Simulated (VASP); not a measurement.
# Selenium: cell size against the level of theory

Aim: relax Selenium at several levels and hold each cell against experiment. The levels: PBE, LDA, r2SCAN and PBE + D3(BJ). LASPH is on for some levels and off for others; the table marks which. The start is a cell from a database of measured crystal structures.

Method: PBE; plane waves and PAW (Se), in the first sound run; inputs show where later runs differ, in VASP 6.6.1.

## 1. The starting structure

Before any relaxation, the start is as follows. It takes space group P3_121 (No. 152, trigonal). The conventional cell has a = 4.368 Å, b = 4.368 Å, c = 4.958 Å, α = 90.00°, β = 90.00°, γ = 120.00°. Nearest to Se lie 2 Se at 2.37 Å.

Coordinates:

```
Se
1.0
     4.36800    0.00000    0.00000
    -2.18400    3.78280    0.00000
     0.00000    0.00000    4.95800
Se
3
Direct
  0.22540 0.00000 0.33333
  0.00000 0.22540 0.66667
  0.77460 0.77460 0.00000
```

## 2. Relaxation with PBE

Properties are meant for the cell that this level of theory prefers, so cell and atoms are relaxed first (ISIF = 3) until forces and stress are small; EDIFFG sets the threshold. PBE, the usual starting point, adds the gradient of the density.

INCAR reads:

```
SYSTEM = Se
PREC = Accurate
ENCUT = 520
EDIFF = 1E-06
NELM = 100
ISMEAR = -1
SIGMA = 0.05
LREAL = .FALSE.
ALGO = Normal
GGA = PE
NBANDS = 15
LORBIT = 11
LWAVE = .FALSE.
LCHARG = .FALSE.
KPAR = 2
IBRION = 2
NSW = 60
ISIF = 3
EDIFFG = -0.01
```

POSCAR reads:

```
Se
1.0
    4.3680000000      0.0000000000      0.0000000000
   -2.1840000000      3.7827989637      0.0000000000
    0.0000000000      0.0000000000      4.9580000000
Se
3
Direct
    0.2254000000      0.0000000000      0.3333333333
    0.0000000000      0.2254000000      0.6666666667
    0.7746000000      0.7746000000      0.0000000000
```

KPOINTS reads:

```
Automatic mesh
0
Gamma
6 6 5
0 0 0
```

PAW data sets: Se (PBE family, release 64).

Run with:

```console
$ mpirun -np 2 vasp_std
```

Log:

```text
[banner, memory and clock lines left out]
running    2 mpi-ranks, on    1 nodes
 distrk:  each k-point on    1 cores,    2 groups
 distr:  one band on    1 cores,    1 groups

 POSCAR found type information on POSCAR Se
 POSCAR found :  1 types and       3 ions
 LDA part: xc-table for (Slater+PW92), standard interpolation
 POSCAR, INCAR and KPOINTS ok, starting setup
 FFT: planning ... GRIDC
 FFT: planning ... GRID_SOFT
 FFT: planning ... GRID
 WAVECAR not read
 entering main loop
       N       E                     dE             d eps       ncg     rms          rms(c)
DAV:   1     0.844877222709E+02    0.84488E+02   -0.72659E+03   810   0.999E+02
DAV:   2    -0.503940077451E+01   -0.89527E+02   -0.84945E+02  1077   0.162E+02
DAV:   3    -0.105104919536E+02   -0.54711E+01   -0.54477E+01   957   0.461E+01
DAV:   4    -0.105510917803E+02   -0.40600E-01   -0.40587E-01  1055   0.478E+00
DAV:   5    -0.105513966980E+02   -0.30492E-03   -0.30491E-03   992   0.406E-01    0.701E+00
DAV:   6    -0.104808198862E+02    0.70577E-01   -0.40719E-02   985   0.131E+00    0.431E+00
DAV:   7    -0.104575451488E+02    0.23275E-01   -0.79438E-02   985   0.180E+00    0.209E-01
DAV:   8    -0.104568757374E+02    0.66941E-03   -0.92764E-03   936   0.616E-01    0.112E-01
DAV:   9    -0.104570021883E+02   -0.12645E-03   -0.33234E-04  1139   0.120E-01    0.333E-02
DAV:  10    -0.104570437821E+02   -0.41594E-04   -0.52239E-05   936   0.503E-02    0.751E-03
DAV:  11    -0.104570473760E+02   -0.35939E-05   -0.80974E-06  1146   0.177E-02    0.396E-03
DAV:  12    -0.104570472023E+02    0.17370E-06   -0.16331E-06   720   0.862E-03
   1 F= -.10457047E+02 E0= -.10457047E+02  d E =-.104570E+02
 curvature:   0.00 expect dE= 0.000E+00 dE for cont linesearch  0.000E+00
 trial: gam= 0.00000 g(F)=  0.252E-01 g(S)=  0.107E+00 ort = 0.000E+00 (trialstep = 0.100E+01)
 search vector abs. value=  0.132E+00
 bond charge predicted
       N       E                     dE             d eps       ncg     rms          rms(c)
DAV:   1    -0.106508292890E+02   -0.19378E+00   -0.61824E+00   810   0.136E+01    0.233E+00
DAV:   2    -0.105151631286E+02    0.13567E+00   -0.25213E-01  1027   0.302E+00    0.129E+00
DAV:   3    -0.104614325896E+02    0.53731E-01   -0.15862E-01   859   0.201E+00    0.286E-01
DAV:   4    -0.104615555078E+02   -0.12292E-03   -0.22364E-03  1090   0.299E-01    0.172E-01
DAV:   5    -0.104616081723E+02   -0.52665E-04   -0.32796E-04   950   0.120E-01    0.370E-02
DAV:   6    -0.104616200080E+02   -0.11836E-04   -0.27736E-05  1090   0.345E-02    0.149E-02
DAV:   7    -0.104616224494E+02   -0.24414E-05   -0.25976E-06  1005   0.106E-02    0.577E-03
DAV:   8    -0.104616237468E+02   -0.12974E-05   -0.16468E-06   865   0.776E-03    0.165E-03
DAV:   9    -0.104616237420E+02    0.48441E-08   -0.10388E-07   538   0.215E-03
   2 F= -.10461624E+02 E0= -.10461623E+02  d E =-.457654E-02
[... from here on, the cycles between the ionic steps are left out ...]
   3 F= -.10489554E+02 E0= -.10489554E+02  d E =-.325072E-01
   4 F= -.10489549E+02 E0= -.10489549E+02  d E =-.325018E-01
   5 F= -.10490723E+02 E0= -.10490723E+02  d E =-.117447E-02
   6 F= -.10492105E+02 E0= -.10492105E+02  d E =-.255614E-02
   7 F= -.10492545E+02 E0= -.10492545E+02  d E =-.439827E-03
   8 F= -.10493344E+02 E0= -.10493343E+02  d E =-.123840E-02
   9 F= -.10492901E+02 E0= -.10492901E+02  d E =-.795884E-03
  10 F= -.10493495E+02 E0= -.10493495E+02  d E =-.139014E-02
  11 F= -.10493625E+02 E0= -.10493625E+02  d E =-.130207E-03
  12 F= -.10493970E+02 E0= -.10493969E+02  d E =-.474238E-03
  13 F= -.10494441E+02 E0= -.10494441E+02  d E =-.945626E-03
  14 F= -.10494463E+02 E0= -.10494463E+02  d E =-.967893E-03
 curvature:  -0.70 expect dE=-0.315E-03 dE for cont linesearch -0.244E-04
 ZBRENT: bracketing found
 ZBRENT: interpolating
 opt :   0.9221  next Energy=   -10.494614 (dE=-0.112E-02)
 bond charge predicted
       N       E                     dE             d eps       ncg     rms          rms(c)
DAV:   1    -0.104962452393E+02   -0.17826E-02   -0.14033E-01   810   0.199E+00    0.252E-01
DAV:   2    -0.104951241808E+02    0.11211E-02   -0.58972E-03  1034   0.468E-01    0.108E-01
DAV:   3    -0.104946355993E+02    0.48858E-03   -0.10133E-03   894   0.168E-01    0.458E-02
DAV:   4    -0.104946093472E+02    0.26252E-04   -0.14460E-04  1062   0.673E-02    0.206E-02
DAV:   5    -0.104946109003E+02   -0.15530E-05   -0.54412E-06   950   0.156E-02    0.728E-03
DAV:   6    -0.104946111470E+02   -0.24675E-06   -0.83532E-07   748   0.590E-03
  15 F= -.10494611E+02 E0= -.10494611E+02  d E =-.111587E-02
 curvature:  -4.30 expect dE=-0.293E-04 dE for cont linesearch -0.674E-07
 trial: gam= 0.02732 g(F)=  0.364E-05 g(S)=  0.318E-05 ort = 0.185E-04 (trialstep = 0.230E+00)
 search vector abs. value=  0.242E-04
 reached required accuracy - stopping structural energy minimisation
```

Elapsed: 2 min, on 2 MPI ranks of AMD EPYC 7R43, shared host; peak memory 0.35 GiB; 4 min of CPU time.

The logs omit lines about the potential files and the build; timing stands in the text.

OUTCAR, selected parts (step 2):

```text
ion  position               nearest neighbor table
   1  0.225  0.000  0.333-   3 2.37   2 2.37
   2  0.000  0.225  0.667-   3 2.37   1 2.37
   3  0.775  0.775  0.000-   2 2.37   1 2.37

  LATTYP: Found a hexagonal cell.
 ALAT       =     4.3680000000
 C/A-ratio  =     1.1350732601

 Subroutine GETGRP returns: Found  6 space group operations
 (whereof  2 operations were pure point group operations)

The static configuration has the point symmetry C_2 .
 The point group associated with its full space group is D_3 .

 Found     27 irreducible k-points:

   k-points           NKPTS =     27   k-points in BZ     NKDIM =     27   number of bands    NBANDS=     15

   dimension x,y,z NGX =    32 NGY =   32 NGZ =   40
   dimension x,y,z NGXF=    64 NGYF=   64 NGZF=   80

   ENCUT  =  520.0 eV  38.22 Ry    6.18 a.u.   8.12  8.12  9.22*2*pi/ulx,y,z

   NELECT =      18.0000    total number of electrons

 k-points in reciprocal lattice and weights: Automatic mesh
   0.00000000  0.00000000  0.00000000       0.006
   0.16666667 -0.00000000  0.00000000       0.033
   0.33333333  0.00000000  0.00000000       0.033
   0.50000000 -0.00000000  0.00000000       0.017
   0.16666667  0.16666667  0.00000000       0.033
   0.33333333  0.16666667  0.00000000       0.067
   0.33333333  0.33333333  0.00000000       0.011
   0.00000000  0.00000000  0.20000000       0.011
   0.16666667 -0.00000000  0.20000000       0.033
[...]
-0.16666667  0.50000000  0.40000000       0.067
   0.33333333  0.33333333  0.40000000       0.022

 average (electrostatic) potential at core
       1 -56.8206       2 -56.8206       3 -56.8206

 E-fermi :   2.4774

 k-point     1 :       0.0000    0.0000    0.0000
  band No.  band energies     occupation
    ...
      5      -1.8586      2.00000
      6      -1.5647      2.00000
      7       0.0238      2.00000
      8       0.0238      2.00000
      9       1.5553      2.00000
     10       3.7604      0.00000
     11       3.7604      0.00000
     12       4.1367      0.00000
     13       7.7609      0.00000
     14       8.5058      0.00000
    ...

 k-point     2 :       0.1667   -0.0000    0.0000
  band No.  band energies     occupation
    ...
      5      -2.0905      2.00000
      6      -1.4401      2.00000
      7       0.0125      2.00000
      8       0.2888      2.00000
      9       1.3762      2.00000
     10       3.7202      0.00000
     11       3.7805      0.00000
     12       4.3810      0.00000
     13       7.9183      0.00000
     14       8.3570      0.00000
    ...

 k-point     3 :       0.3333    0.0000    0.0000
  band No.  band energies     occupation
    ...
      5      -2.4037      2.00000
      6      -1.3911      2.00000
      7      -0.2596      2.00000
      8       0.2200      2.00000
      9       1.0909      2.00000
     10       3.8276      0.00000
     11       4.0902      0.00000
     12       5.0977      0.00000
     13       7.7794      0.00000
     14       8.5255      0.00000
    ...

  Total        0.0093736      0.0093736     -0.0047177      0.0000000      0.0000000      0.0000000
  in kB        0.1686057      0.1686057     -0.0848585      0.0000000      0.0000000      0.0000000
  external PRESSURE =       0.0841176 kB  Pullay stress =       0.0000000 kB

  energy-cutoff  :      520.00
  volume of cell :       89.07
      direct lattice vectors                 reciprocal lattice vectors
     4.512109546  0.000000000  0.000000000     0.221625825  0.127955730  0.000000000
    -2.256054773  3.907601491  0.000000000    -0.000000000  0.255911459 -0.000000000
    -0.000000000 -0.000000000  5.051876147    -0.000000000 -0.000000000  0.197946262

 POSITION                                       TOTAL-FORCE (eV/Angst)
 -----------------------------------------------------------------------------------
      0.99026      0.00000      1.68396         0.005014      0.000000      0.000000
      4.01698      0.85759      3.36792        -0.002507      0.004342      0.000000
      1.76093      3.05001      0.00000        -0.002507     -0.004342     -0.000000
 -----------------------------------------------------------------------------------
    total drift:                                0.000000      0.000000      0.000000

  FREE ENERGIE OF THE ION-ELECTRON SYSTEM (eV)
  ---------------------------------------------------
  free  energy   TOTEN  =       -10.4946111470 eV

  energy  without entropy=      -10.4946109855  energy(sigma->0) =      -10.49461107

 reached required accuracy - stopping structural energy minimisation

 total charge
# of ion       s       p       d       tot
------------------------------------------
    1        1.510   2.166   0.051   3.727
    2        1.510   2.166   0.051   3.727
    3        1.510   2.166   0.051   3.727
--------------------------------------------------
tot          4.531   6.497   0.153  11.180

[... 3 further parts left out ...]
```

CONTCAR:

```
Se
   1.00000000000000
     4.5121095459740310    0.0000000000000001    0.0000000000000000
    -2.2560547729870155    3.9076014914382915    0.0000000000000000
    -0.0000000000000000   -0.0000000000000000    5.0518761471451024
  Se
     3
Direct
     0.2194670885219361    0.0000000000000000    0.3333333332999970
     0.9999999999999997    0.2194670885219351    0.6666666667000030
     0.7805329114780645    0.7805329114780649    0.0000000000000000
```

The gap is read on the k-mesh alone, so it is an upper bound where the band edges lie off the mesh. The bonds form chains, held to each other by dispersion, which PBE lacks, so the spacing between them is unreliable. After so large a change of volume the plane waves of the start cell no longer fit, so the final stress carries a basis-set error. The run keeps the 6 symmetry operations of its start, so it cannot find a distortion of lower symmetry.

Step by step:

```
step  energy less that of the first step (eV)  largest force (eV/Å)  pressure (GPa)  volume (Å³)
   1                                   0.0000                0.4171            2.79        81.92
   2                                  -0.0046                0.4962           -2.05        87.69
   3                                  -0.0325                0.0902            0.10        84.82
   4                                  -0.0325                0.0810            0.14        84.76
   5                                  -0.0337                0.0621            0.13        85.02
   6                                  -0.0351                0.0046            0.08        85.79
   7                                  -0.0355                0.0154            0.01        86.16
   8                                  -0.0363                0.0479           -0.18        87.29
   9                                  -0.0359                0.1096           -0.51        89.56
  10                                  -0.0364                0.0676           -0.31        88.07
  11                                  -0.0366                0.0638           -0.28        88.13
  12                                  -0.0369                0.0504           -0.23        88.32
  13                                  -0.0374                0.0235           -0.12        88.70
  14                                  -0.0374                0.0341            0.13        89.44
  15                                  -0.0376                0.0050            0.01        89.07
```

```
conventional cell, symmetrised  before  after  change
                         a (Å)   4.368  4.512  +3.3 %
                         b (Å)   4.368  4.512  +3.3 %
                         c (Å)   4.958  5.052  +1.9 %
              volume (Å³/atom)   27.31  29.69  +8.7 %
```

The atoms that moved most (Å, as changes of fractional coordinates times the final cell):

```
atom      dx      dy     dz  length
 Se1  -0.027   0.000  0.000   0.027
 Se3   0.013   0.023  0.000   0.027
 Se2   0.013  -0.023  0.000   0.027
```

Final coordinates:

```xyz
3
Lattice="4.5121 0.0000 0.0000 -2.2561 3.9076 0.0000 0.0000 0.0000 5.0519" Properties=species:S:1:pos:R:3 pbc="T T T"
Se    0.9903    0.0000    1.6840
Se   -0.4951    0.8576    3.3679
Se    1.7609    3.0500    0.0000
```

This step gave:

* electrons: 18
* bands: 15
* irreducible k-points: 27
* symmetry operations: 6
* free energy (TOTEN): -10.49 eV
* Fermi energy: 2.477 eV
* pressure: 0.008412 GPa
* metallic: no
* valence top at k: -0.1667, 0.5, 0.4
* conduction bottom at k: 0.3333, 0.3333, 0.4
* least direct gap at k: 0.3333, 0.3333, 0.4
* SCF cycles over all ionic steps: 96
* gap on the k-mesh: 1.399 eV
* least direct gap on the k-mesh: 1.417 eV

It ends with a largest force of 0.005 eV/Å and a pressure of 0.01 GPa. The volume lies +8.7 % from that of the database's start. The conventional cell has a = 4.512 and c = 5.052 Å.

[end of part 1 of 3]

[Lines on the potential files, build, host, timing and source positions are cut from VASP's logs without a mark.]

[Logs are printed without paths, hosts, clocks, repeated set-up lines and the standing remarks that a program may print on its own settings, such as how far it seeks lower states.]

[Hosts, paths, dates, database ids (printed as entryN), source tags and the programs' standing remarks are cut or masked in the printed files.]

[A measured line is paired with the nearest computed mode of its activity, which favours agreement.]

[In band tables of VASP the shares of atoms and orbitals are scaled to a sum of 1 inside the atoms' spheres.]
